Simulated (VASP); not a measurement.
# GaCo3N (P1) in VASP: density of states with PBE

Aim: the density of states of GaCo3N with PBE.

Everything below comes from runs of VASP 6.6.1. Logs are shortened: lines on timing, memory, paths and dates and some standing lists are left out, and cuts for length are marked.

## 1. The structure

The typed cell holds 5 atoms: a = 3.719 Å, b = 3.709 Å, c = 3.727 Å, α = 90.06°, β = 89.47°, γ = 89.79°.

The cell was built by a generator and needn't be a form met in nature.

## 2. Density of states, PBE

The input, POSCAR:

```
GaCo3N
1.0
    3.7192670000      0.0066860000      0.0172280000
    0.0066860000      3.7094810000     -0.0018780000
    0.0172280000     -0.0018780000      3.7269410000
Ga Co N
1 3 1
Direct
    0.0442720000      0.9996310000      0.9947160000
    0.9817100000      0.5382140000      0.5218020000
    0.5064820000      0.0069210000      0.5436760000
    0.4907790000      0.4874870000      0.9375420000
    0.4806250000      0.5049420000      0.4751460000
```

The input, INCAR.step1:

```
SYSTEM = GaCo3N
ALGO = Fast
EDIFF = 1E-6
ENCUT = 520
GGA = PE
ISIF = 2
ISMEAR = -1
LASPH = .True.
LCHARG = .True.
LMAXMIX = 4
LREAL = .False.
LWAVE = .False.
NBANDS = 30
NELM = 100
PREC = Accurate
SIGMA = 0.1
```

The input, KPOINTS.step1:

```
k-points
0
Gamma
  5 5 5
  0 0 0
```

The input, INCAR.step2:

```
SYSTEM = GaCo3N
ALGO = Fast
EDIFF = 1E-6
ENCUT = 520
GGA = PE
ICHARG = 11
ISIF = 2
ISMEAR = -5
LASPH = .True.
LCHARG = .False.
LMAXMIX = 4
LORBIT = 10
LREAL = .False.
LWAVE = .False.
NBANDS = 30
NEDOS = 2001
NELM = 100
PREC = Accurate
SIGMA = 0.1
```

The input, KPOINTS.step2:

```
k-points
0
Gamma
  8 8 8
  0 0 0
```

Potentials or basis: VASP PAW PBE potentials, release 64 (Ga_d, Co, N).

On the command line:

```sh
cat potpaw_PBE.64/Ga_d/POTCAR potpaw_PBE.64/Co/POTCAR potpaw_PBE.64/N/POTCAR > POTCAR
cp INCAR.step1 INCAR
cp KPOINTS.step1 KPOINTS
mpirun -np 1 vasp_std > vasp.out
cp INCAR.step2 INCAR
cp KPOINTS.step2 KPOINTS
mpirun -np 1 vasp_std > vasp.out
```

OUTCAR:

```text
SYSTEM = GaCo3N
   EDIFF = 1E-6
   ENCUT = 520
   GGA = PE
   ICHARG = 11
   ISIF = 2
   ISMEAR = -5
   LASPH = .True.
   LORBIT = 10
   LREAL = .False.
   NELM = 100
   PREC = Accurate

 ion  position               nearest neighbor table
   1  0.044  1.000  0.995-   3 2.39   4 2.47   2 2.47   4 2.53   2 2.62   3 2.62   2 2.68   3 2.68
                             4 2.75   2 2.81   4 2.82   3 2.85
   2  0.982  0.538  0.522-   5 1.87   5 1.88   4 2.39   4 2.46   1 2.47   3 2.48   1 2.62   3 2.62
                             3 2.65   1 2.68   3 2.77   1 2.81   4 2.86   4 2.88
   3  0.506  0.007  0.544-   5 1.87   5 1.88   4 2.31   1 2.39   4 2.42   2 2.48   2 2.62   1 2.62
                             2 2.65   1 2.68   2 2.77   1 2.85   4 2.88   4 2.97
   4  0.491  0.487  0.938-   5 1.73   5 2.00   3 2.31   2 2.39   3 2.42   2 2.46   1 2.47   1 2.53
                             1 2.75   1 2.82   2 2.86   2 2.88   3 2.88   3 2.97
   5  0.481  0.505  0.475-   4 1.73   2 1.87   3 1.87   2 1.88   3 1.88   4 2.00

  LATTYP: Found a triclinic cell.
 ALAT       =     5.2409099059
 B/A-ratio  =     0.7111324863
 C/A-ratio  =     0.7077945562
 COS(alpha) =     0.0010018245
 COS(beta)  =     0.0032655921
 COS(gamma) =     0.7045655378

  Lattice vectors:

 A1 = (   3.7020390000,   0.0085640000,  -3.7097130000)
 A2 = (  -0.0172280000,   0.0018780000,  -3.7269410000)
 A3 = (   0.0066860000,   3.7094810000,  -0.0018780000)

Analysis of symmetry for initial positions (statically):
=====================================================================
 Subroutine PRICEL returns:
 Original cell was already a primitive cell.

 Routine SETGRP: Setting up the symmetry group for a
 triclinic supercell.

 Subroutine GETGRP returns: Found  1 space group operations
 (whereof  1 operations were pure point group operations)
 out of a pool of  2 trial point group operations.

The static configuration has the point symmetry C_1 .

Analysis of symmetry for dynamics (positions and initial velocities):
=====================================================================
 Subroutine PRICEL returns:
 Original cell was already a primitive cell.

 Routine SETGRP: Setting up the symmetry group for a
 triclinic supercell.

 Subroutine GETGRP returns: Found  1 space group operations
 (whereof  1 operations were pure point group operations)
 out of a pool of  2 trial point group operations.

The dynamic configuration has the point symmetry C_1 .

[... 116 lines left out ...]
   PSTRESS=    0.0 pullay stress
   NELECT =      45.0000    total number of electrons
   NUPDOWN=      -1.0000    fix difference up-down
   EMIN   =  10.00;   EMAX   =-10.00  energy-range for DOS
   EFERMI =   0.00;   METHOD = LEGACY
   ISMEAR =    -5;   SIGMA  =   0.10  broadening in eV -4-tet -1-fermi 0-gaus
   EFERMI_NEDOS =   21; number of points for ismear=-14 and -15
   IALGO  =     68    algorithm
   IMIX   =      4    mixing-type and parameters
     AMIX     =   0.40;   BMIX     =  1.00
     AMIX_MAG =   1.60;   BMIX_MAG =  1.00
  volume/ion in A,a.u.               =      10.28        69.40
  Fermi-wavevector in a.u.,A,eV,Ry     =   1.565939  2.959196 33.363744  2.452166
  Thomas-Fermi vector in A             =   2.668341
   LORBIT       =     10    0 simple, 1 ext, 2 COOP (PROOUT), +10 PAW based schemes
   GGA     = PE    functional components
   LHFCALC =     F    Hartree Fock is set to
   AEXX    =    0.0000 exact exchange contribution
   IVDW    =     0    specifies the selected vdW correction
   LEPSILON=     F    determine dielectric tensor
   LRPA    =     F    only Hartree local field effects (RPA)
 non-spin polarized calculation
 RMM-DIIS sequential band-by-band and
 Fermi weights with tetrahedron method with Bloechl corrections
  energy-cutoff  :      520.00
  volume of cell :       51.42
 maximum number of plane-waves:      1408

 number of electron      45.0000016 magnetization

 Free energy of the ion-electron system (eV)
  ---------------------------------------------------
  ext. energy  EPLUGINS =         0.00000000
  ---------------------------------------------------
  free energy    TOTEN  =       -32.15411963 eV

  energy without entropy =      -32.15411963  energy(sigma->0) =      -32.15411963

 E-fermi :  10.2016     XC(G=0): -13.2128

 val. band max:       10.2075277599   @ k =   0.0000   0.5000   0.0000
 cond. band min:      10.1454308980   @ k =   0.5000   0.5000   0.3750
 fundamental gap:     -0.0620968619
 Fermi energy:        10.2015642718

 k-point     1 :       0.0000    0.0000    0.0000
  band No.  band energies     occupation
      1      -7.9348      2.00000
      2      -4.8556      2.00000
      3      -4.8519      2.00000
      4      -4.8221      2.00000
      5      -4.8207      2.00000
      6      -4.8142      2.00000
[... 781 lines left out ...]
     29      16.2841      0.00000
     30      17.8059      0.00000

 [... further k-points ...]

------------------------ aborting loop because EDIFF is reached ----------------------------------------

  FORCE on cell =-STRESS in cart. coord.  units (eV):
  Direction    XX          YY          ZZ          XY          YZ          ZX
  --------------------------------------------------------------------------------------
  -------------------------------------------------------------------------------------
  Total        2.9234791      3.8165100      5.2046263     -0.3266601      0.8845630     -1.0208829
  in kB       91.0958037    118.9227053    162.1765032    -10.1787514     27.5630415    -31.8107787
  external PRESSURE =     124.0650041 kB  Pullay stress =       0.0000000 kB

 VOLUME and BASIS-vectors are now :
 -----------------------------------------------------------------------------
  energy-cutoff  :      520.00
  volume of cell :       51.42
      direct lattice vectors                 reciprocal lattice vectors
     3.719267000  0.006686000  0.017228000     0.268876814 -0.000485255 -0.001243143
     0.006686000  3.709481000 -0.001878000    -0.000485255  0.269580436  0.000138084
     0.017228000 -0.001878000  3.726941000    -0.001243143  0.000138084  0.268322379

 POSITION                                       TOTAL-FORCE (eV/Angst)
 -----------------------------------------------------------------------------------
      0.18848      3.70654      3.70613        -1.165117      0.166418      0.563805
      3.66383      2.00208      1.96063         0.481378     -0.560945     -1.248248
      1.89315      0.02804      2.03496         0.154059     -0.208335     -1.973665
      1.84475      1.80984      3.50170         0.131842      0.490192      4.669886
      1.79913      1.87539      1.77817         0.397837      0.112670     -2.011778
 -----------------------------------------------------------------------------------
    total drift:                                0.008316      0.009087      0.057811

  FREE ENERGIE OF THE ION-ELECTRON SYSTEM (eV)
  ---------------------------------------------------
  free  energy   TOTEN  =       -32.1541196251 eV

  energy  without entropy=      -32.1541196251  energy(sigma->0) =      -32.15411963

 total charge

# of ion       s       p       d       tot
------------------------------------------
    1        0.864   0.804  10.024  11.692
    2        0.413   0.576   7.510   8.499
    3        0.427   0.588   7.536   8.551
    4        0.449   0.626   7.615   8.690
    5        1.245   2.522   0.000   3.767
--------------------------------------------------
tot          3.399   5.117  32.685  41.201
```

It took 6.2 min on 1 thread of Intel Xeon Platinum 8488C (Sapphire Rapids), shared host; peak memory 0.44 GiB.

What came out:

```yaml
Valence_electrons_inside_the_program's_atomic_spheres: Ga 11.69; Co 8.50, 8.55, 8.69; N 3.77
```

States per cell in windows of 0.5 eV (zero at the Fermi level; states under -8 eV left out):
```
from (eV)  total  Co3_d  Co2_d  Co4_d  N5_p  Ga1_p  Ga1_s
     -8.0   0.76   0.06   0.06   0.08  0.25   0.01   0.01
     -7.5   1.02   0.09   0.08   0.10  0.33   0.01   0.05
     -7.0   2.05   0.19   0.18   0.23  0.52   0.01   0.30
     -6.5   1.19   0.09   0.10   0.11  0.43   0.01   0.06
     -6.0   0.22   0.01   0.01   0.01  0.09   0.00   0.00
     -5.5   0.03   0.00   0.00   0.01  0.00   0.00   0.00
     -5.0   0.34   0.04   0.04   0.06  0.01   0.04   0.01
     -4.5   1.18   0.18   0.17   0.22  0.03   0.14   0.02
     -4.0   2.12   0.45   0.41   0.44  0.03   0.20   0.01
     -3.5   3.16   0.78   0.72   0.71  0.03   0.21   0.00
     -3.0   1.73   0.48   0.45   0.50  0.02   0.02   0.00
     -2.5   2.62   0.71   0.78   0.79  0.03   0.02   0.00
     -2.0   3.85   1.08   1.14   1.18  0.04   0.04   0.01
     -1.5   3.00   0.97   1.05   0.72  0.02   0.03   0.00
     -1.0   4.01   1.31   1.22   1.22  0.02   0.01   0.00
     -0.5   3.07   0.91   0.89   1.00  0.06   0.02   0.01
      0.0   2.51   0.73   0.72   0.64  0.13   0.04   0.01
      0.5   1.01   0.23   0.23   0.26  0.09   0.02   0.04
      1.0   1.36   0.28   0.29   0.26  0.11   0.04   0.14
      1.5   0.50   0.10   0.10   0.08  0.04   0.03   0.04
      2.0   1.08   0.18   0.17   0.19  0.09   0.12   0.02
      2.5   1.36   0.22   0.21   0.20  0.15   0.17   0.02
      3.0   1.25   0.17   0.17   0.17  0.14   0.22   0.02
      3.5   0.58   0.07   0.07   0.08  0.05   0.12   0.01
      4.0   0.72   0.08   0.08   0.09  0.05   0.16   0.02
      4.5   0.56   0.06   0.05   0.06  0.04   0.12   0.01
      5.0   0.16   0.01   0.01   0.02  0.01   0.02   0.00
      5.5   0.41   0.02   0.02   0.03  0.03   0.04   0.00
      6.0   0.53   0.03   0.03   0.03  0.03   0.02   0.01
      6.5   0.56   0.03   0.03   0.03  0.03   0.02   0.01
      7.0   0.65   0.04   0.04   0.03  0.04   0.02   0.02
      7.5   1.42   0.08   0.07   0.07  0.13   0.04   0.05
```

Caveat: the run has no spin polarisation; tetrahedron occupations give inexact forces and stress in metals.
